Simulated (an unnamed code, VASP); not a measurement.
# Cross-check of TaAl29 (S5(310) boundary in fcc Al with Ta (substitutional)) between VASP and the unnamed code, part 3 of 3

Wanted: the spread between two codes on one cell, functional and k mesh. Of the first pair: The structure shown is the start of the unnamed-code relaxation below; VASP solves that cell, so the two are compared at the walk's first step.

VASP 6.6.1 and the unnamed code.

So far. Step 4 (Comparison): The forces differ by 0.7 meV/Å r.m.s., which is 0.5 % of the r.m.s. force of 0.158 eV/Å (both taken over all components). Step 5 (unnamed code: relaxation, PBE): This is the run of step 2 again, met here at its other cell.

## (6) VASP: single point, PBE, relaxed atoms in a fixed cell, pair 2

Level of this step: PBE; plane waves and PAW (Al, Ta_pv) (VASP).

The same cell, functional, mesh and smearing now go to VASP, with its own data sets.

INCAR

```
SYSTEM = TaAl29
PREC = Accurate
ENCUT = 400
EDIFF = 1E-06
NELM = 120
ISMEAR = -1
SIGMA = 0.1
LREAL = .FALSE.
ALGO = Normal
GGA = PE
NBANDS = 72
LASPH = .TRUE.
LORBIT = 11
LWAVE = .FALSE.
LCHARG = .FALSE.
ISIF = 2
GGA_COMPAT = .FALSE.
KPAR = 4
```

POSCAR

```
TaAl29
1.0
    6.4004025500      0.0000000000      0.0000000000
    0.0000000000      4.0479700000      0.0000000000
    0.0000000000      0.0000000000     30.2012076500
Al Ta
29 1
Direct
    0.9000000000      0.5000000000      0.1655562936
    0.6000000000      0.0000000000      0.1867488320
    0.3000000000      0.5000000000      0.2079413705
    0.0000000000      0.0000000000      0.2291339090
    0.7000000000      0.5000000000      0.2503264475
    0.4019572259      0.0000000000      0.2725986407
    0.1105354031      0.5000000000      0.2950837051
    0.8132507666      0.0000000000      0.3121972299
    0.5176775852      0.5000000000      0.3363804984
    0.2242280460      0.0000000000      0.3614849316
    0.9189891211      0.5000000000      0.3790612280
    0.6201339668      0.0000000000      0.3956486624
    0.3109612144      0.5000000000      0.4431490099
    0.6172992713      0.0000000000      0.4834517442
    0.9178215079      0.5000000000      0.5007632071
    0.2183571581      0.0000000000      0.5185750489
    0.5132108772      0.5000000000      0.5425007050
    0.8138050642      0.0000000000      0.5668761201
    0.1111810715      0.5000000000      0.5845048994
    0.4063041118      0.0000000000      0.6064091116
    0.7060399897      0.5000000000      0.6295701321
    0.0096062500      0.0000000000      0.6497293974
    0.3045006098      0.5000000000      0.6709500742
    0.6007402826      0.0000000000      0.6939555409
    0.9012996138      0.5000000000      0.7123354202
    0.2050019579      0.0000000000      0.7347902665
    0.4976658356      0.5000000000      0.7603552404
    0.8037580391      0.0000000000      0.7776266458
    0.0905738062      0.5000000000      0.7936933979
    0.0002447065      0.0000000000      0.4401337011
```

KPOINTS

```
Automatic mesh
0
Gamma
4 6 1
0 0 0
```

PAW data sets: Al and Ta_pv (PBE family, release 64).

The run is started by

```
mpirun -np 4 vasp_std
```

What it wrote:

```text
[banner, memory and clock lines left out]
running    4 mpi-ranks, on    1 nodes
[...]
[... a notice as in an earlier step ...]

 LDA part: xc-table for (Slater+PW92), standard interpolation
 POSCAR, INCAR and KPOINTS ok, starting setup
[...]
entering main loop
       N       E                     dE             d eps       ncg     rms          rms(c)
DAV:   1     0.188015099985E+03    0.18802E+03   -0.30817E+04  1920   0.864E+02
DAV:   2    -0.999155067527E+02   -0.28793E+03   -0.26826E+03  2080   0.151E+02
DAV:   3    -0.119732785032E+03   -0.19817E+02   -0.18850E+02  2576   0.336E+01
DAV:   4    -0.120561494388E+03   -0.82871E+00   -0.82067E+00  2784   0.704E+00
[...]
DAV:  24    -0.116986547389E+03   -0.22093E-04   -0.14584E-06  1496   0.208E-03    0.906E-04
DAV:  25    -0.116986550910E+03   -0.35213E-05   -0.38361E-07  1512   0.126E-03    0.685E-04
DAV:  26    -0.116986551507E+03   -0.59663E-06   -0.85128E-08  1304   0.829E-04
   1 F= -.11698655E+03 E0= -.11677649E+03  d E =-.420116E+00
```

From OUTCAR (step 6):

```text
  Total      -11.5399746     -7.7777717     -0.3647175      0.0000000      0.0000000      0.3343248
  in kB      -23.6290658    -15.9256397     -0.7467896      0.0000000      0.0000000      0.6845580
  external PRESSURE =     -13.4338317 kB  Pullay stress =       0.0000000 kB

 POSITION                                       TOTAL-FORCE (eV/Angst)
 -----------------------------------------------------------------------------------
      5.76036      2.02399      5.00000        -0.106616      0.000000      0.236052
      3.84024      0.00000      5.64004         0.167478      0.000000     -0.078470
      1.92012      2.02399      6.28008        -0.178857      0.000000     -0.105144
      0.00000      0.00000      6.92012         0.057714      0.000000     -0.051883
      4.48028      2.02399      7.56016         0.039311      0.000000      0.010816
      2.57269      0.00000      8.23281         0.000027      0.000000     -0.010627
      0.70747      2.02399      8.91188         0.005920      0.000000     -0.023028
      5.20513      0.00000      9.42873        -0.005222      0.000000      0.000039
      3.31334      2.02399     10.15910         0.001740      0.000000     -0.010094
      1.43515      0.00000     10.91728        -0.011987      0.000000      0.001865
      5.88190      2.02399     11.44811         0.011555      0.000000      0.002286
      3.96911      0.00000     11.94907        -0.004235      0.000000      0.010965
      1.99028      2.02399     13.38364         0.006158      0.000000     -0.005489
      3.95096      0.00000     14.60083         0.007057      0.000000      0.009968
[...]
-----------------------------------------------------------------------------------
    total drift:                               -0.000230     -0.000000     -0.000076

  FREE ENERGIE OF THE ION-ELECTRON SYSTEM (eV)
  ---------------------------------------------------
  free  energy   TOTEN  =      -116.9865515069 eV

  energy  without entropy=     -116.5664358761  energy(sigma->0) =     -116.77649369

[... 2 parts as in an earlier step ...]

[... 1 further part left out ...]
[key lines of the parts left out:]
E-fermi :   3.4933
```

## (7) Differences

What differs besides the data sets and the points named for the pairs above, as far as they apply: the data sets hold 100 valence electrons in the unnamed code (on its PAW soft_1 files) and 98 in VASP. Total energies have different zeros and are not compared.

Forces on 10 of the 30 atoms, those with the largest forces and the largest differences (eV/Å; atoms numbered as in POSCAR):

| atom | unnamed code x, y, z | VASP x, y, z |
| --- | --- | --- |
| Al1 | -0.107, 0.000, 0.236 | -0.107, 0.000, 0.236 |
| Al2 | 0.168, 0.000, -0.079 | 0.167, 0.000, -0.078 |
| Al3 | -0.179, 0.000, -0.105 | -0.179, 0.000, -0.105 |
| Al4 | 0.058, 0.000, -0.052 | 0.058, 0.000, -0.052 |
| Al5 | 0.040, 0.000, 0.011 | 0.039, 0.000, 0.011 |
| Al7 | 0.006, 0.000, -0.025 | 0.006, 0.000, -0.023 |
| Al10 | -0.014, 0.000, 0.002 | -0.012, 0.000, 0.002 |
| Al12 | -0.003, 0.000, 0.013 | -0.004, 0.000, 0.011 |
| Al13 | 0.004, 0.000, -0.006 | 0.006, 0.000, -0.005 |
| Al16 | 0.021, 0.000, 0.027 | 0.023, 0.000, 0.028 |

The forces differ by 0.7 meV/Å r.m.s., which is 1.8 % of the r.m.s. force of 0.042 eV/Å (both taken over all components).

## (8) Outcome

- r.m.s. force difference (single point, PBE, start cell, pair 1): 0.73 meV/Å
- r.m.s. force difference (single point, PBE, relaxed atoms in a fixed cell, pair 2): 0.73 meV/Å

In words: The r.m.s. force difference is 0.73 meV/Å (single point, PBE, start cell, pair 1), within the 12 meV/Å picked in this series as the mark of a large difference. The data sets hold unlike numbers of valence electrons (100 in the unnamed code and 98 in VASP), so part of the differences may come from the potentials. Such differences can come from data sets, numerical settings and the points named under the comparisons, not from the functional's error against experiment.

[Lines on the potential files, build, host, timing and source positions are cut from VASP's logs without a mark.]

[Logs are printed without paths, hosts, clocks, repeated set-up lines and the standing remarks that a program may print on its own settings, such as how far it seeks lower states.]

[Hosts, paths, dates, database ids (printed as entryN), source tags and the programs' standing remarks are cut or masked in the printed files.]

[VASP runs that did not converge can be left out without a line of their own.]
